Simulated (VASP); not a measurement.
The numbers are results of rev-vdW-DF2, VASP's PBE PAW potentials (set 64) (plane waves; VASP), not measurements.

The input files of a VASP run:

**POSCAR**
```
TlCl
1
    3.8176656749     0.0000000000     0.0000000000
    0.0000000000     3.8176656749     0.0000000000
    0.0000000000     0.0000000000     3.8176656749
Tl Cl
1 1
Direct
  0.0000000000   0.0000000000   0.0000000000
  0.5000000000   0.5000000000   0.5000000000
```

**INCAR**
```
AGGAC  =  0.0
ALGO  =  Normal
EDIFF  =  1E-7
ENCUT  =  520
GGA  =  MK
ISIF  =  2
ISMEAR  =  0
LASPH  =  T
LCHARG  =  F
LMAXMIX  =  4
LREAL  =  F
LUSE_VDW  =  T
LWAVE  =  F
NELM  =  100
PARAM1  =  0.1234568
PARAM2  =  0.7114
PREC  =  Accurate
SIGMA  =  0.05
SYSTEM  =  TlCl
ZAB_VDW  =  -1.8867
```

**KPOINTS**
```
Automatic mesh
0
Gamma
  7 7 7
```

POTCAR, in this order: Tl_d Cl (PBE.64 set). Program: vasp_std.

Question: What will the output report for the number of irreducible k-points (NKPTS), largest plane-wave count, number of space-group operations, FFT grid (NGX, NGY, NGZ)?

Answer: 
- number of irreducible k-points (NKPTS): 20
- largest plane-wave count: 1508
- number of space-group operations: 48
- FFT grid (NGX, NGY, NGZ): 28 × 28 × 28

The compound is TlCl in the CsCl type structure. It was relaxed first.
